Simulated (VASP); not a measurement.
# H20C7O11 in VASP: a series of runs, part 2 of 2

VASP 6.6.1.

## Step 3: Relaxation of the atoms, PBE+D3(BJ)

Contents of INCAR:

```
PREC     = Accurate       # precision mode
ENCUT    = 520            # plane-wave cutoff, eV
EDIFF    = 1E-7           # SCF threshold, eV
ISMEAR   = -1             # smearing method
SIGMA    = 0.05           # smearing width, eV
LREAL    = Auto         
LASPH    = T              # aspherical terms in the spheres
NELM     = 60             # most SCF steps
ALGO     = Normal         # electronic algorithm
ISIF     = 2              # what is computed and relaxed
LWAVE    = F              # write WAVECAR
LCHARG   = F              # write CHGCAR
GGA      = PE             # functional
IVDW     = 12             # dispersion correction
IBRION   = 2              # ionic algorithm
NSW      = 35             # ionic steps
EDIFFG   = -0.3           # ionic threshold
```

Contents of KPOINTS:

```
regular mesh
0
Gamma
  1 1 1
```

Contents of POSCAR:

```
H20C7O11
1.0
    7.4150410000      0.0000000000      0.0000000000
    0.0000000000      7.4150410000      0.0000000000
    0.0000000000      0.0000000000      7.4150410000
C O H
7 11 20
Direct
    0.4420715000      0.4760302000      0.9548196000
    0.2427353000      0.3903370000      0.4505875000
    0.9956740000      0.6767149000      0.7925313000
    0.4678760000      0.9566828000      0.7001651000
    0.6747060000      0.0489966000      0.1475766000
    0.8589077000      0.4161246000      0.1279714000
    0.2376342000      0.8811934000      0.1735007000
    0.3561059000      0.3078926000      0.9889510000
    0.4036843000      0.2996519000      0.5025196000
    0.9671848000      0.8388013000      0.6938316000
    0.3287028000      1.0416304000      0.7813160000
    0.4766317000      0.7957580000      0.6725701000
    0.5511460000     -0.0281254000      0.0382337000
    0.8106695000     -0.0237808000      0.2019120000
    0.8178715000      0.3896709000      0.3034336000
    0.9484972000      0.3148480000      0.0360381000
    0.1424695000      1.0289523000      0.1257332000
    0.1980163000      0.7273052000      0.1349803000
    0.5458013000      0.4495701000      0.8541701000
    0.2631128000      0.3289946000      1.0785034000
    0.3485085000      0.5768594000      0.9004521000
    0.5069218000      0.5314316000      1.0756563000
    0.1456736000      0.2855236000      0.4161852000
    0.4918090000      0.3911695000      0.5336838000
    0.1865837000      0.4721873000      0.5602411000
    0.2626792000      0.4765987000      0.3321074000
    1.1392789000      0.6472006000      0.7826884000
    0.8396915000      0.8671573000      0.7011832000
    0.9603716000      0.6911125000      0.9354398000
    0.9203067000      0.5626641000      0.7360639000
    0.2408450000      0.9474806000      0.8111839000
    0.5712071000      1.0557928000      0.6633570000
    0.5949039000     -0.1505463000      0.0142830000
    0.6328169000      0.1871794000      0.1792903000
    0.8746090000      0.2751943000      0.3373635000
    0.7986770000      0.5430733000      0.0820233000
    0.0390765000      0.9848914000      0.0561360000
    0.3558301000      0.9222137000      0.2522535000
```

Potentials or basis: VASP PAW PBE potentials, release 64 (C, O, H).

Command:

```sh
> cat potpaw_PBE.64/C/POTCAR potpaw_PBE.64/O/POTCAR potpaw_PBE.64/H/POTCAR > POTCAR
> mpirun -np 1 vasp_gam > vasp.out
```

OUTCAR:

```text
PREC = Accurate
   ENCUT = 520
   EDIFF = 1E-7
   ISMEAR = -1
   LREAL = Auto
   LASPH = T
   NELM = 60
   ISIF = 2
   GGA = PE
   IVDW = 12
   IBRION = 2
   NSW = 35
   EDIFFG = -0.3
 IVDW          = 12

 ion  position               nearest neighbor table
   1  0.442  0.476  0.955-  19 1.09  22 1.10  21 1.10   8 1.42
   2  0.243  0.390  0.451-  23 1.09  26 1.10  25 1.10   9 1.42
   3  0.996  0.677  0.793-  27 1.09  30 1.10  29 1.10  10 1.42
   4  0.468  0.957  0.700-  32 1.10  12 1.21  11 1.35
   5  0.675  0.049  0.148-  34 1.10  14 1.21  13 1.35
   6  0.859  0.416  0.128-  36 1.10  16 1.21  15 1.35
   7  0.238  0.881  0.174-  38 1.10  18 1.21  17 1.35
   8  0.356  0.308  0.989-  20 0.97   1 1.42
   9  0.404  0.300  0.503-  24 0.97   2 1.42
  10  0.967  0.839  0.694-  28 0.97   3 1.42
  11  0.329  0.042  0.781-  31 0.98   4 1.35
  12  0.477  0.796  0.673-   4 1.21
  13  0.551  0.972  0.038-  33 0.98   5 1.35
  14  0.811  0.976  0.202-   5 1.21
  15  0.818  0.390  0.303-  35 0.98   6 1.35
  16  0.948  0.315  0.036-   6 1.21
  17  0.142  0.029  0.126-  37 0.98   7 1.35
[... 19 lines left out ...]
  37  0.039  0.985  0.056-  17 0.98
  38  0.356  0.922  0.252-   7 1.10

  LATTYP: Found a simple cubic cell.
 ALAT       =     7.4150410000

  Lattice vectors:

 A1 = (   7.4150410000,   0.0000000000,   0.0000000000)
 A2 = (   0.0000000000,   7.4150410000,   0.0000000000)
 A3 = (   0.0000000000,   0.0000000000,   7.4150410000)

Analysis of symmetry for initial positions (statically):
=====================================================================
 Subroutine PRICEL returns:
 Original cell was already a primitive cell.

 Routine SETGRP: Setting up the symmetry group for a
 simple cubic supercell.

 Subroutine GETGRP returns: Found  1 space group operations
 (whereof  1 operations were pure point group operations)
 out of a pool of 48 trial point group operations.

The static configuration has the point symmetry C_1 .

Analysis of symmetry for dynamics (positions and initial velocities):
=====================================================================
 Subroutine PRICEL returns:
 Original cell was already a primitive cell.

 Routine SETGRP: Setting up the symmetry group for a
 simple cubic supercell.

 Subroutine GETGRP returns: Found  1 space group operations
[... 169 lines left out ...]
   IMIX   =      4    mixing-type and parameters
     AMIX     =   0.40;   BMIX     =  1.00
     AMIX_MAG =   1.60;   BMIX_MAG =  1.00
  volume/ion in A,a.u.               =      10.73        72.40
  Fermi-wavevector in a.u.,A,eV,Ry     =   1.070524  2.022996 15.592558  1.146021
  Thomas-Fermi vector in A             =   2.206236
   LORBIT       =      0    0 simple, 1 ext, 2 COOP (PROOUT), +10 PAW based schemes
   GGA     = PE    functional components
   LHFCALC =     F    Hartree Fock is set to
   AEXX    =    0.0000 exact exchange contribution
   IVDW    =    12    specifies the selected vdW correction
   LEPSILON=     F    determine dielectric tensor
   LRPA    =     F    only Hartree local field effects (RPA)
 conjugate gradient relaxation of ions
 non-spin polarized calculation
  energy-cutoff  :      520.00
  volume of cell :      407.70
 maximum number of plane-waves:      5534
 NGX is ok and might be reduce to    54
   NGX = 27   NGY = 27   NGZ = 27

--------------------------------------- Ionic step        1  -------------------------------------------

 number of electron     114.0000001 magnetization

 Free energy of the ion-electron system (eV)
  ---------------------------------------------------
  ext. energy  EPLUGINS =         0.00000000
  ---------------------------------------------------
  free energy    TOTEN  =      -209.33533463 eV

  energy without entropy =     -209.33533463  energy(sigma->0) =     -209.33533463

------------------------ aborting loop because EDIFF is reached ----------------------------------------

 Edisp (eV)   -1.74523

 E8    (eV) :    -0.3989
[... 213 lines left out ...]
  FREE ENERGIE OF THE ION-ELECTRON SYSTEM (eV)
  ---------------------------------------------------
  free  energy   TOTEN  =      -211.1780180696 eV

  energy  without entropy=     -211.1780180695  energy(sigma->0) =     -211.17801807

[... ionic steps 4 to 29 ...]

--------------------------------------- Ionic step       30  -------------------------------------------

 number of electron     114.0000010 magnetization

------------------------ aborting loop because EDIFF is reached ----------------------------------------
[... 147 lines left out ...]
--------------------------------------- Ionic step       32  -------------------------------------------

 number of electron     114.0000009 magnetization

 Free energy of the ion-electron system (eV)
  ---------------------------------------------------
  ext. energy  EPLUGINS =         0.00000000
  ---------------------------------------------------
  free energy    TOTEN  =      -210.90267511 eV

  energy without entropy =     -210.90267511  energy(sigma->0) =     -210.90267511

 E-fermi :  -0.7369     XC(G=0):  -7.1847

 val. band max:       -2.0069055280   @ k =   0.0000   0.0000   0.0000
 cond. band min:       1.9749151339   @ k =   0.0000   0.0000   0.0000
 fundamental gap:      3.9818206619
 Fermi energy:        -0.7368515160

 k-point     1 :       0.0000    0.0000    0.0000
  band No.  band energies     occupation
      1     -24.3996      2.00000
      2     -24.2913      2.00000
      3     -24.1546      2.00000
      4     -23.7485      2.00000
      5     -22.1991      2.00000
      6     -22.0589      2.00000
[... 61 lines left out ...]
     68       5.2446      0.00000
     69       5.5918      0.00000
 [bands above 69 left out]

------------------------ aborting loop because EDIFF is reached ----------------------------------------

 Edisp (eV)   -1.71368

 E8    (eV) :    -0.3887
[... 61 lines left out ...]
  FREE ENERGIE OF THE ION-ELECTRON SYSTEM (eV)
  ---------------------------------------------------
  free  energy   TOTEN  =      -212.6163521044 eV

  energy  without entropy=     -212.6163521044  energy(sigma->0) =     -212.61635210

 reached required accuracy - stopping structural energy minimisation
```

Run time: 25 min. Hardware: 1 thread of Intel Xeon Platinum 8259CL at 2.50GHz (Skylake/Cascade Lake), shared host; peak memory 0.44 GiB.

What came out:

| Property | Result |
| --- | --- |
| Free energy | -212.6164 eV |
| Energy gained by relaxing | 40.4 meV/atom |
| Ionic steps | 32 |
| Pressure after relaxing | 0.2 GPa |
| Largest force after relaxing | 0.274 eV/Å |
| Band gap on the k mesh | 3.98 eV |
| Dispersion energy per atom | -0.045 eV |

Forces in eV/Å, atoms in the order of the input:
```
C   -0.014  0.168 -0.010
C    0.059 -0.004  0.057
C   -0.035  0.006  0.019
C   -0.029 -0.140 -0.111
C   -0.153  0.175 -0.066
C    0.128  0.059  0.064
C   -0.220 -0.029  0.132
O   -0.014 -0.268 -0.054
O   -0.091  0.068  0.048
O   -0.011 -0.180 -0.033
O    0.015 -0.026 -0.163
O   -0.139  0.062 -0.168
O    0.068 -0.002  0.117
O    0.162 -0.080 -0.038
O    0.015 -0.116  0.046
O    0.031 -0.079 -0.027
O    0.016 -0.038  0.006
O    0.070  0.076 -0.086
H   -0.055 -0.033 -0.032
H    0.012 -0.090  0.046
H    0.062  0.109 -0.214
H   -0.016  0.024  0.063
H    0.160  0.020  0.073
H    0.033  0.059 -0.088
H    0.032 -0.097 -0.012
H    0.053 -0.066  0.103
H   -0.103 -0.073 -0.052
H    0.040  0.154 -0.081
H   -0.030 -0.043 -0.010
H    0.119  0.083  0.036
H   -0.008  0.086  0.002
H    0.034  0.124  0.135
H    0.014  0.036  0.043
H   -0.126  0.056  0.088
H   -0.137 -0.037  0.052
H    0.058 -0.040  0.211
H   -0.024  0.103 -0.024
H    0.024 -0.027 -0.074
```

Stress tensor (GPa, compression positive):
```
-0.61  0.10 -0.02
 0.10  0.60 -0.69
-0.02 -0.69  0.50
```

The path:
| step | energy change (eV) | largest force (eV/Å) | pressure (GPa) |
| --- | --- | --- | --- |
| 1 | 0.0000 | 1.8561 | 2.54 |
| 2 | 0.7835 | 9.8513 | 1.52 |
| 3 | -0.0975 | 1.1881 | 2.00 |
| 4 | -0.1495 | 2.4082 | 2.92 |
| 5 | -0.1901 | 1.4464 | 2.53 |
| 6 | -0.3103 | 1.0215 | 2.07 |
| 7 | -0.3432 | 1.6574 | 1.68 |
| 8 | -0.4255 | 1.1227 | 1.07 |
| 9 | -0.4635 | 1.9976 | 0.35 |
| 10 | -0.5558 | 0.8202 | 0.28 |
| 11 | -0.5875 | 1.2295 | 0.20 |
| 12 | -0.6874 | 1.1169 | 0.34 |
| 13 | -0.7328 | 1.3368 | 0.52 |
| 14 | -0.8191 | 0.8196 | 0.76 |
| 15 | -0.8329 | 1.2813 | 0.91 |
| 16 | -0.8997 | 0.7448 | 0.95 |
| 17 | -0.9042 | 0.9475 | 0.98 |
| 18 | -0.9768 | 0.6933 | 0.82 |
| 19 | -1.0606 | 0.8460 | 0.31 |
| 20 | -1.1306 | 0.5965 | 0.33 |
| 21 | -1.1535 | 1.2244 | 0.35 |
| 22 | -1.2131 | 0.6318 | 0.08 |
| 23 | -1.2424 | 1.0344 | -0.27 |
| 24 | -1.3035 | 0.6279 | -0.12 |
| 25 | -1.3357 | 0.8057 | 0.07 |
| 26 | -1.3982 | 0.5179 | 0.34 |
| 27 | -1.4258 | 0.7537 | 0.65 |
| 28 | -1.4796 | 0.5192 | 0.50 |
| 29 | -1.4886 | 1.0257 | 0.41 |
| 30 | -1.5163 | 0.4432 | 0.13 |
| 31 | -1.5177 | 0.4180 | 0.18 |
| 32 | -1.5358 | 0.2738 | 0.16 |

Final structure:
```yaml
crystal:
  lattice:
    - [7.41504, 0.00000, 0.00000]
    - [0.00000, 7.41504, 0.00000]
    - [0.00000, 0.00000, 7.41504]
  atoms:
    - { symbol: C, position: [0.46202, 0.48033, 0.95992] }
    - { symbol: C, position: [0.25691, 0.38345, 0.44594] }
    - { symbol: C, position: [0.98191, 0.67697, 0.78095] }
    - { symbol: C, position: [0.45801, 0.95609, 0.66793] }
    - { symbol: C, position: [0.65345, 0.02972, 0.16321] }
    - { symbol: C, position: [0.86502, 0.43890, 0.14963] }
    - { symbol: C, position: [0.22397, 0.87940, 0.22495] }
    - { symbol: O, position: [0.38720, 0.32494, 0.04000] }
    - { symbol: O, position: [0.44182, 0.32670, 0.46673] }
    - { symbol: O, position: [0.95752, 0.85708, 0.71186] }
    - { symbol: O, position: [0.29144, 0.01772, 0.69327] }
    - { symbol: O, position: [0.51032, 0.79875, 0.67650] }
    - { symbol: O, position: [0.58517, 0.93465, 0.02490] }
    - { symbol: O, position: [0.77569, 0.98025, 0.26278] }
    - { symbol: O, position: [0.83935, 0.38662, 0.32043] }
    - { symbol: O, position: [0.92942, 0.34632, 0.02982] }
    - { symbol: O, position: [0.15426, 0.03347, 0.16201] }
    - { symbol: O, position: [0.16779, 0.72896, 0.18945] }
    - { symbol: H, position: [0.56894, 0.44087, 0.86491] }
    - { symbol: H, position: [0.25688, 0.33798, 0.04698] }
    - { symbol: H, position: [0.35964, 0.55968, 0.89024] }
    - { symbol: H, position: [0.52229, 0.56921, 0.06359] }
    - { symbol: H, position: [0.17569, 0.26219, 0.42157] }
    - { symbol: H, position: [0.50705, 0.42654, 0.52136] }
    - { symbol: H, position: [0.20617, 0.44986, 0.56868] }
    - { symbol: H, position: [0.24116, 0.47688, 0.33191] }
    - { symbol: H, position: [0.12534, 0.64260, 0.76561] }
    - { symbol: H, position: [0.83565, 0.86327, 0.66236] }
    - { symbol: H, position: [0.95270, 0.67464, 0.92554] }
    - { symbol: H, position: [0.89857, 0.57737, 0.70893] }
    - { symbol: H, position: [0.19442, 0.92583, 0.70411] }
    - { symbol: H, position: [0.54589, 0.06973, 0.63007] }
    - { symbol: H, position: [0.64599, 0.81758, 0.01218] }
    - { symbol: H, position: [0.58141, 0.15918, 0.17251] }
    - { symbol: H, position: [0.87643, 0.25864, 0.32965] }
    - { symbol: H, position: [0.82013, 0.57976, 0.13071] }
    - { symbol: H, position: [0.04731, 0.00398, 0.08939] }
    - { symbol: H, position: [0.33640, 0.90832, 0.31838] }
```

Caveat: the k points lie up to 0.85 Å⁻¹ apart; the relaxation stopped at a loose force limit of 0.3 eV/Å, so its end isn't a converged minimum.
